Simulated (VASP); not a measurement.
**Results of a VASP single-point calculation on LaP (strained rocksalt)**

POSCAR

```
La P
 1.0000000000000000
     0.0000000000000000    3.0526313228999999    3.0526313228999999
     3.0526313228999999    0.0000000000000000    3.0526313228999999
     3.0526313228999999    3.0526313228999999    0.0000000000000000
 La  P
   1   1
Cartesian
  0.0000000000000000  0.0000000000000000  0.0000000000000000
  3.0526313228999999  3.0526313228999999  3.0526313228999999
```

| Quantity | Value |
| --- | --- |
| gap between bands v and c | 0.15 eV |
| least direct gap | 0.41 eV |

Band v is the last that the valence electrons fill when counted band by band, and c is the next. Levels in eV from the top of v:

```json
{"point": "Γ", "v−1": "0.00", "v": "0.00", "c": "1.98", "c+1": "1.98"}
{"point": "X", "v−1": "-0.27", "v": "-0.27", "c": "0.15", "c+1": "3.20"}
{"point": "K", "v−1": "-1.17", "v": "-1.05", "c": "1.58", "c+1": "3.10"}
{"point": "L", "v−1": "-1.76", "v": "-1.76", "c": "2.76", "c+1": "3.05"}
{"point": "W", "v−1": "-1.12", "v": "-1.12", "c": "2.45", "c+1": "2.45"}
```

Problem. Which of these levels of theory gave these results?
A. PBE with spin–orbit coupling
B. PBE
C. LDA
D. HSE06
E. PBEsol
F. r²SCAN
G. PBE0

Solution. F.

The INCAR was:

```
ALGO = Normal
NELM = 120
ENCUT = 520
LCHARG = .FALSE.
LASPH = .TRUE.
NSW = 0
SIGMA = 0.02
NBANDS = 15
ISMEAR = -1
METAGGA = R2SCAN
IBRION = -1
LWAVE = .FALSE.
EDIFF = 1E-7
ISIF = 2
LREAL = .FALSE.
PREC = Accurate
```

Run time: the r2SCAN single point behind this (2 atoms in its input) took 71 s of wall time on one MPI rank of Intel Xeon Platinum 8488C. Command: `mpirun -np 1 vasp_std`. The host was shared with other jobs, which can slow a run.
